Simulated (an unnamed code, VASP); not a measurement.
**C214N in two plane-wave programs**

Wanted: the spread between two codes on one cell, functional and k mesh. The cell is taken from a series of runs on this material, whose earlier steps may have relaxed, scaled, displaced or heated it; both programs get it as it stands.

Program: the unnamed code. Level of theory: plane waves, with VASP 6.6.1 beside it; PBE. Results are calculated unless marked as measured.

### 1. Set-up

The cell holds 215 atoms: 214 C and 1 N. Cell: a = 10.715 Å, b = 10.715 Å, c = 10.715 Å, α = 90.0°, β = 90.0°, γ = 90.0°. It derives from C (C (Fd-3m)). Nearest the centre at fractional (0.417, 0.417, 0.417): C105 at 1.63 Å, C106 at 1.63 Å, C107 at 1.63 Å, N215 at 1.71 Å, C39 at 2.49 Å, C86 at 2.49 Å, C40 at 2.50 Å, C88 at 2.50 Å. The cell carries charge −1.

### 2. The unnamed code: single point, PBE

The unnamed code runs on its default PAW (the set named soft_2) files.

With cell and atoms fixed, the geometry can't cause a difference; cores, projectors, grids and the points listed under the comparison can.

Input file input.yaml:

```yaml
crystal:
  lattice:
    - [10.71468708, 0.0, 0.0]
    - [0.0, 10.71468708, 0.0]
    - [0.0, 0.0, 10.71468708]
  atoms:
    - { symbol: C, position: [2.877521e-05, 2.121357e-05, -9.417586e-05] }
    - { symbol: C, position: [-0.00042831377, 0.16651619264, 0.16640069866] }
    - { symbol: C, position: [0.16652313474, -0.00043606129, 0.16640096395] }
    - { symbol: C, position: [0.16652292964, 0.16651600521, -0.00055129778] }
    - { symbol: C, position: [0.08321755942, 0.08321072377, 0.08309515422] }
    - { symbol: C, position: [0.08258610608, 0.24955197264, 0.24943601471] }
    - { symbol: C, position: [0.24955836377, 0.08257743357, 0.24943518831] }
    - { symbol: C, position: [0.24955745706, 0.24955086671, 0.08246299764] }
    - { symbol: C, position: [-0.00022403649, -0.00023167333, 0.33328228836] }
    - { symbol: C, position: [0.00033440458, 0.16689758761, 0.49973593424] }
    - { symbol: C, position: [0.16690600761, 0.00032383748, 0.4997382365] }
    - { symbol: C, position: [0.16527460952, 0.16526297951, 0.33284213606] }
    - { symbol: C, position: [0.08283379318, 0.08282356313, 0.41629923432] }
    - { symbol: C, position: [0.08461188332, 0.25045916252, 0.58232157409] }
    - { symbol: C, position: [0.25046634895, 0.08459830135, 0.58232454307] }
    - { symbol: C, position: [0.25000257128, 0.25000052091, 0.41207817389] }
    - { symbol: C, position: [0.00031721538, 0.00030858192, 0.66655664856] }
    - { symbol: C, position: [0.0002092779, 0.16687694699, 0.83305641991] }
    - { symbol: C, position: [0.16688499213, 0.00020150699, 0.83305605893] }
    - { symbol: C, position: [0.16726524612, 0.1672538323, 0.6661059646] }
    - { symbol: C, position: [0.08369011057, 0.08368218206, 0.74963951028] }
    - { symbol: C, position: [0.08338238935, 0.25007249961, 0.91630387855] }
    - { symbol: C, position: [0.25007991323, 0.08337504691, 0.91630409905] }
    - { symbol: C, position: [0.25061964694, 0.25061067255, 0.74946024067] }
    - { symbol: C, position: [-0.00022405737, 0.33339749815, -0.00034777052] }
    - { symbol: C, position: [0.00033297079, 0.49985259334, 0.16678219818] }
    - { symbol: C, position: [0.16527485157, 0.33295846971, 0.16515086858] }
    - { symbol: C, position: [0.16690528642, 0.49985277931, 0.00020819806] }
    - { symbol: C, position: [0.0828326207, 0.41641385775, 0.08270875166] }
    - { symbol: C, position: [0.08460877379, 0.58243934044, 0.25034316559] }
    - { symbol: C, position: [0.25000118177, 0.41219257138, 0.24988283448] }
    - { symbol: C, position: [0.25046576089, 0.58244041202, 0.08448507287] }
    - { symbol: C, position: [0.00011533388, 0.33335368965, 0.33323861289] }
    - { symbol: C, position: [0.00056760987, 0.50012198611, 0.5000054913] }
    - { symbol: C, position: [0.16869197446, 0.33423698448, 0.49821923692] }
    - { symbol: C, position: [0.16868872802, 0.49833730772, 0.33411883412] }
    - { symbol: C, position: [0.08409385006, 0.4166939787, 0.41657729559] }
    - { symbol: C, position: [0.08391749802, 0.58346035281, 0.58334358904] }
    - { symbol: C, position: [0.25251328822, 0.41771910512, 0.58179129333] }
    - { symbol: C, position: [0.25250717514, 0.58191295523, 0.4176046195] }
    - { symbol: C, position: [0.00074240073, 0.33367837067, 0.66622802289] }
    - { symbol: C, position: [0.00027631481, 0.50012191852, 0.8334798152] }
    - { symbol: C, position: [0.16696927438, 0.33352291935, 0.83311317865] }
    - { symbol: C, position: [0.16694879018, 0.49999204464, 0.66686065429] }
    - { symbol: C, position: [0.08367710233, 0.41696671283, 0.74999427849] }
    - { symbol: C, position: [0.08370118166, 0.58342263678, 0.9168424031] }
    - { symbol: C, position: [0.25028073439, 0.41678261536, 0.91664199335] }
    - { symbol: C, position: [0.25048892629, 0.58360863184, 0.75009351166] }
    - { symbol: C, position: [0.00031644864, 0.66667221221, 0.00019345543] }
    - { symbol: C, position: [0.00020888927, 0.8331718764, 0.16676160928] }
    - { symbol: C, position: [0.16726227509, 0.66622355816, 0.16713969298] }
    - { symbol: C, position: [0.16688463255, 0.83317176427, 8.590796e-05] }
    - { symbol: C, position: [0.08368921661, 0.74975551058, 0.08356633118] }
    - { symbol: C, position: [0.08338235855, 0.91641902739, 0.24995720528] }
    - { symbol: C, position: [0.25061835509, 0.74957684395, 0.25049594772] }
    - { symbol: C, position: [0.25007992687, 0.91641911637, 0.08325925738] }
    - { symbol: C, position: [0.0007412899, 0.66634484774, 0.33356338176] }
    - { symbol: C, position: [0.00027580993, 0.83359545588, 0.50000699196] }
    - { symbol: C, position: [0.16694645295, 0.66697882966, 0.49987737879] }
    - { symbol: C, position: [0.16696871158, 0.83322933326, 0.33340858058] }
    - { symbol: C, position: [0.0836752706, 0.75011066505, 0.41685195005] }
    - { symbol: C, position: [0.08370135451, 0.9169579846, 0.58330732329] }
    - { symbol: C, position: [0.25048738243, 0.75020902844, 0.58349372331] }
[... 36 lines left out ...]
    - { symbol: C, position: [0.49834018399, 0.33423462427, 0.16856519409] }
    - { symbol: C, position: [0.50012799386, 0.50012109179, 0.00044552723] }
    - { symbol: C, position: [0.41669768938, 0.41669286715, 0.08397175605] }
    - { symbol: C, position: [0.4177244125, 0.58190720681, 0.25239150336] }
    - { symbol: C, position: [0.58191578409, 0.41772074185, 0.25238586018] }
    - { symbol: C, position: [0.58346746758, 0.58345973985, 0.08379490215] }
    - { symbol: "N", position: [0.32467247669, 0.32465746128, 0.32454399035] }
    - { symbol: C, position: [0.33152094625, 0.50572344948, 0.50560371581] }
    - { symbol: C, position: [0.50572635014, 0.33151422174, 0.50560756956] }
    - { symbol: C, position: [0.50572403595, 0.5057162794, 0.33140203717] }
    - { symbol: C, position: [0.41660104466, 0.58360459003, 0.58348843476] }
    - { symbol: C, position: [0.58361239144, 0.41659135238, 0.58349246057] }
    - { symbol: C, position: [0.58361015603, 0.58360261301, 0.41647718865] }
    - { symbol: C, position: [0.33405147378, 0.33404361953, 0.66597193363] }
    - { symbol: C, position: [0.33369798026, 0.50016659205, 0.83340282944] }
    - { symbol: C, position: [0.50017413124, 0.33368988535, 0.833403519] }
    - { symbol: C, position: [0.50044993551, 0.50044274059, 0.66668970009] }
    - { symbol: C, position: [0.417109525, 0.41710243578, 0.74975945402] }
    - { symbol: C, position: [0.41694154715, 0.58339704878, 0.91699990505] }
    - { symbol: C, position: [0.58340436379, 0.41693408472, 0.91700031678] }
    - { symbol: C, position: [0.58354546872, 0.58353810849, 0.75014112935] }
    - { symbol: C, position: [0.33368621783, 0.66634469237, 0.00061815544] }
    - { symbol: C, position: [0.33353090152, 0.83322933086, 0.16684628452] }
    - { symbol: C, position: [0.49999814029, 0.66697730661, 0.16682646971] }
    - { symbol: C, position: [0.50012981792, 0.83359516738, 0.00015289737] }
    - { symbol: C, position: [0.4169739968, 0.75011028528, 0.08355345838] }
    - { symbol: C, position: [0.41678979224, 0.91675753681, 0.25015844549] }
    - { symbol: C, position: [0.58361606149, 0.7502094826, 0.25036629922] }
    - { symbol: C, position: [0.58343008598, 0.91695810044, 0.0835783211] }
    - { symbol: C, position: [0.33405037264, 0.66608751961, 0.33392855885] }
    - { symbol: C, position: [0.33369766531, 0.8335179152, 0.50005185865] }
    - { symbol: C, position: [0.50045066726, 0.66680418426, 0.50032752424] }
    - { symbol: C, position: [0.50017384619, 0.83351838866, 0.33357569049] }
    - { symbol: C, position: [0.41711000263, 0.74987499304, 0.41698705522] }
    - { symbol: C, position: [0.41694159973, 0.91711425384, 0.58328275064] }
    - { symbol: C, position: [0.58354547468, 0.75025583537, 0.58342279729] }
    - { symbol: C, position: [0.5834041319, 0.91711490702, 0.41681990491] }
    - { symbol: C, position: [0.33418149379, 0.66784307621, 0.66772775424] }
    - { symbol: C, position: [0.33369065366, 0.83373862984, 0.83362417133] }
    - { symbol: C, position: [0.50031180368, 0.66698221519, 0.83368299586] }
    - { symbol: C, position: [0.50031168325, 0.83379777046, 0.66686730481] }
    - { symbol: C, position: [0.41690935832, 0.75074622176, 0.75063195366] }
    - { symbol: C, position: [0.41680995227, 0.9168290179, 0.9167150939] }
    - { symbol: C, position: [0.58358202205, 0.75023461592, 0.91694065046] }
    - { symbol: C, position: [0.58358184355, 0.91705568975, 0.75011996072] }
    - { symbol: C, position: [0.6666793464, 0.00030886186, 0.00019374578] }
    - { symbol: C, position: [0.66622802437, 0.16725625332, 0.16714048216] }
    - { symbol: C, position: [0.83317931886, 0.0002017106, 0.16676215432] }
    - { symbol: C, position: [0.83317940755, 0.16687716874, 8.61948e-05] }
    - { symbol: C, position: [0.74976237176, 0.0836824129, 0.08356711522] }
    - { symbol: C, position: [0.74958241978, 0.25061182943, 0.25049656563] }
    - { symbol: C, position: [0.916427409, 0.08337520138, 0.24995739297] }
    - { symbol: C, position: [0.91642703799, 0.25007291697, 0.08325945396] }
    - { symbol: C, position: [0.6663516227, 0.00073352018, 0.33356464235] }
    - { symbol: C, position: [0.66698406312, 0.16694059645, 0.49987655735] }
    - { symbol: C, position: [0.83360340997, 0.00026831968, 0.50000718466] }
    - { symbol: C, position: [0.83323667396, 0.1669613882, 0.33340848469] }
    - { symbol: C, position: [0.75011804146, 0.0836686319, 0.41685197666] }
    - { symbol: C, position: [0.75021717974, 0.25048112209, 0.58349458656] }
    - { symbol: C, position: [0.91696708012, 0.08369383679, 0.58330704583] }
    - { symbol: C, position: [0.91676662028, 0.25027287934, 0.41666694583] }
    - { symbol: C, position: [0.66686182836, 0.00043354711, 0.66673932746] }
    - { symbol: C, position: [0.66674954973, 0.16701987158, 0.8334978416] }
    - { symbol: C, position: [0.83347920456, 0.00026125677, 0.83335643779] }
    - { symbol: C, position: [0.8336204372, 0.16702024786, 0.66662600882] }
    - { symbol: C, position: [0.75016703772, 0.0837273263, 0.7500445829] }
    - { symbol: C, position: [0.74991901955, 0.25025008222, 0.916970014] }
    - { symbol: C, position: [0.91672131713, 0.08352277485, 0.91659848064] }
    - { symbol: C, position: [0.91709272992, 0.2502501744, 0.74979607537] }
    - { symbol: C, position: [0.66635177177, 0.33367862858, 0.00061869807] }
    - { symbol: C, position: [0.6669856014, 0.49999242793, 0.16682390665] }
    - { symbol: C, position: [0.83323712309, 0.33352392877, 0.16684612467] }
    - { symbol: C, position: [0.83360348802, 0.50012204484, 0.00015268596] }
    - { symbol: C, position: [0.75011845851, 0.41696727561, 0.08355234462] }
    - { symbol: C, position: [0.75021702534, 0.58360894388, 0.25036464224] }
    - { symbol: C, position: [0.91676618929, 0.41678283821, 0.25015794874] }
    - { symbol: C, position: [0.9169663496, 0.58342243403, 0.0835777973] }
    - { symbol: C, position: [0.66609277067, 0.33404346545, 0.33392794667] }
    - { symbol: C, position: [0.66681212023, 0.50044264148, 0.50032867386] }
    - { symbol: C, position: [0.83352664002, 0.33368994384, 0.5000510296] }
    - { symbol: C, position: [0.83352629153, 0.500166872, 0.33357471831] }
    - { symbol: C, position: [0.74988139125, 0.41710199707, 0.41698693749] }
    - { symbol: C, position: [0.75026440012, 0.58353820685, 0.58342319201] }
    - { symbol: C, position: [0.91712405782, 0.41693465091, 0.58328101121] }
    - { symbol: C, position: [0.91712283388, 0.58339730829, 0.41681909859] }
    - { symbol: C, position: [0.6678517568, 0.3341732996, 0.66773013427] }
    - { symbol: C, position: [0.66699003034, 0.50030410743, 0.8336829463] }
    - { symbol: C, position: [0.83374708563, 0.33368322794, 0.83362426382] }
    - { symbol: C, position: [0.83380582274, 0.50030402632, 0.66686717933] }
    - { symbol: C, position: [0.75075531071, 0.41690141966, 0.75063219639] }
    - { symbol: C, position: [0.75024217908, 0.58357447008, 0.91694095847] }
    - { symbol: C, position: [0.91683804946, 0.41680222038, 0.91671448961] }
    - { symbol: C, position: [0.91706383056, 0.58357441683, 0.7501192397] }
    - { symbol: C, position: [0.66686146787, 0.66685429596, 0.00031902229] }
    - { symbol: C, position: [0.66674867586, 0.83361215798, 0.16690563191] }
    - { symbol: C, position: [0.83362009007, 0.66674132816, 0.1669051465] }
    - { symbol: C, position: [0.83347884948, 0.83347156248, 0.00014632183] }
    - { symbol: C, position: [0.75016676196, 0.75015930441, 0.0836124628] }
    - { symbol: C, position: [0.74991871354, 0.91708483496, 0.25013527411] }
    - { symbol: C, position: [0.91709246457, 0.74991137611, 0.25013479292] }
    - { symbol: C, position: [0.91672128817, 0.91671379503, 0.08340757874] }
    - { symbol: C, position: [0.66785062077, 0.66784310072, 0.33405922234] }
    - { symbol: C, position: [0.66698997476, 0.83379756873, 0.50018941222] }
    - { symbol: C, position: [0.83380605449, 0.66698185714, 0.50018897706] }
    - { symbol: C, position: [0.83374621786, 0.83373932484, 0.33356801362] }
    - { symbol: C, position: [0.75075426077, 0.75074651147, 0.41678703346] }
    - { symbol: C, position: [0.75024249545, 0.91705551593, 0.58345935413] }
    - { symbol: C, position: [0.91706394656, 0.75023445966, 0.58345901862] }
    - { symbol: C, position: [0.91683703269, 0.91683032939, 0.41668744931] }
    - { symbol: C, position: [0.66697926865, 0.66697146936, 0.66685655288] }
    - { symbol: C, position: [0.6668800179, 0.83361331643, 0.83349817729] }
    - { symbol: C, position: [0.83362067231, 0.66687294843, 0.83349796239] }
    - { symbol: C, position: [0.83362124213, 0.83361276876, 0.66675744913] }
    - { symbol: C, position: [0.75027123164, 0.75026372079, 0.75014856884] }
    - { symbol: C, position: [0.75013421134, 0.91692645055, 0.9168111241] }
    - { symbol: C, position: [0.91693393736, 0.75012698805, 0.91681105546] }
    - { symbol: C, position: [0.91693457291, 0.91692600035, 0.75001150172] }
  host:
    repeats: [3, 3, 3]
    atoms:
      - { symbol: C, position: [0.0, 0.0, 0.0] }
      - { symbol: C, position: [0.0, 0.5, 0.5] }
      # ... 6 more atoms of the perfect host
total_charge: -1
basis:
  ecutwfc: 420
  xc_grid: 2
hamiltonian:
  xc: pbe
kpoints:
  mp_grid: { grid: [1, 1, 1] }
magnetization:
  spin_polarized: true
  initial_magnetization: 2
  spin_locking: { lock_magnetization: hard }
scf:
  occupations: { method: fermi_dirac, width: 0.01 }
  max_iter: 60
  n_extra_bands: 16
  lower_state_search: "off"
output:
  forces: true
checkpoint:
  read: "../exc.ground.qm1_M2.run"
  write: "../exc0_qm1_M2.ground.lm0.3.run"
  compress: false
  write_wavefunctions: false
  write_every: 100000
```

The run is started by

```bash
dft run input.yaml --threads 4 --pin off --max-ram 18841MiB --backend cpu --events-out ev --progress --plain --runs-dir out
```

The program printed:

```text
Warning: the atoms were moved onto the symmetric positions of the space group found under crystal.symmetry.tolerance 1.0e-5 (fractional; no operation is sought that the atoms, as they stand in a round, miss by more than twice it, and no atom is moved by as much as it), and the run uses the moved positions. Before a round's move an operation carried an atom to 1.11e-4 Å from where it should land, the largest such dist [...]
[...]
atom  51  C      0.00076238     0.00361717     0.00076238
  atom  52  C     -0.00183545    -0.00009584    -0.00069927
  atom  53  C      0.00044721     0.00033414     0.00044721
  atom  54  C      0.00288665     0.00036805     0.00331121
  atom  55  C      0.00000734    -0.00340638     0.00000734
  atom  56  C      0.00331121     0.00036805     0.00288665
  atom  57  C      0.00074643     0.00175079     0.00515792
  atom  58  C     -0.00343033     0.00071385    -0.00635232
  atom  59  C     -0.02603562     0.00607835    -0.02105319
  atom  60  C      0.00043259    -0.00350195     0.00118365
  atom  61  C     -0.00833634     0.00919409     0.00806738
  atom  62  C     -0.00120891     0.00031219    -0.00054412
  atom  63  C      0.00276481    -0.00070285    -0.00522014
  atom  64  C     -0.00183001     0.00037805     0.00029762
  atom  65  C     -0.00343919    -0.00255620    -0.00255620
  atom  66  C     -0.00242946    -0.00165890    -0.00165890
  atom  67  C     -0.00022943    -0.00098267    -0.00235187
  atom  68  C     -0.00022943    -0.00235187    -0.00098267
  atom  69  C      0.00045494     0.00058668     0.00058668
  atom  70  C      0.00248449     0.00188573     0.00188573
  atom  71  C     -0.00002747    -0.00159248     0.00040230
  atom  72  C     -0.00002747     0.00040230    -0.00159248
  atom  73  C     -0.01252798     0.00248184     0.00248184
  atom  74  C     -0.06027107     0.00633455     0.00633455
[...]
atom 208  C     -0.00451735    -0.00451735    -0.00451735
  atom 209  C     -0.00132856    -0.00294110    -0.00294110
  atom 210  C     -0.00294110    -0.00132856    -0.00294110
  atom 211  C     -0.00294110    -0.00294110    -0.00132856
  atom 212  C      0.00119182     0.00119182     0.00119182
  atom 213  C      0.00152499     0.00080683     0.00080683
  atom 214  C      0.00080683     0.00152499     0.00080683
  atom 215  C      0.00080683     0.00080683     0.00152499
  max |Σ_I F_I| component: 2.77e-5 eV/Å
```

Run time: 30 s. Hardware: 4 threads of Arm Neoverse V2, shared host; peak memory 3.4 GiB.

[end of part 1 of 2]

[Lines on the potential files, build, host, timing and source positions are cut from VASP's logs without a mark.]

[Logs are printed without paths, hosts, clocks, repeated set-up lines and the standing remarks that a program may print on its own settings, such as how far it seeks lower states.]

[Hosts, paths, dates, database ids (printed as entryN), source tags and the programs' standing remarks are cut or masked in the printed files.]

[VASP runs that did not converge can be left out without a line of their own.]
